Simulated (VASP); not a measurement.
Calculation: LDA (Ceperley-Alder, Perdew-Zunger), VASP's LDA PAW potentials (set 64) (plane waves; VASP).

Gaps are without spin-orbit coupling.

### Question
Order these relaxed crystals by band gap, smallest first: Li2S, Fm-3m (225); SrCl2, Fm-3m (225); Mg2TeS, R3m (160); P2Ru, Pnnm (58).

### Answer
P2Ru, Pnnm (58) (0.44 eV), Mg2TeS, R3m (160) (1.39 eV), Li2S, Fm-3m (225) (3.12 eV), SrCl2, Fm-3m (225) (5.10 eV)
